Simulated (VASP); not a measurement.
Runs of VASP 6.6.1 on GaBiH2. The cell holds a slab with vacuum, 4 atoms: a = 4.537 Å, b = 4.537 Å, c = 32.000 Å, α = 90.00°, β = 90.00°, γ = 120.00°. The cell was built by a generator and needn't be a form met in nature.

```tsv
cell	k mesh	smearing	gap on the mesh (eV)	largest force (eV/Å)
P3m1, 142.63 Å³/atom	9 × 9 × 1	gaussian 0.02 eV	0.30	0.03
P3m1, 134.69 Å³/atom	6 × 6 × 1	gaussian 0.1 eV	0.53	0.56
P3m1, 134.69 Å³/atom	9 × 9 × 1	gaussian 0.02 eV	0.53	0.56
strain along x +0.020, atoms relaxed	9 × 9 × 1	gaussian 0.02 eV	(a)	0.03
```

Alike in all rows: task single point; level PBE+D3(BJ); potentials or basis VASP PAW PBE potentials, release 64 (Ga_d, Bi_d, H); no spin polarisation; cutoff (eV) 520.

Task: Fill in the values left out.

Result: (a) 0.19.

Caveats: spin-orbit coupling is left out, which as a rule narrows the gap of such compounds by several tenths of an eV.

A k mesh can miss the band edges, and the runs leave out spin-orbit coupling on Bi, Ga.

Run times: 4 timed runs behind this (PBE+D3(BJ) single point; inputs of 4 atoms) took 3.7 to 8.1 min of wall time each, on one MPI rank of Intel Xeon Platinum 8259CL (Skylake/Cascade Lake). Launch command: `mpirun -np 1 vasp_std > vasp.out`. The hosts were shared with other jobs.
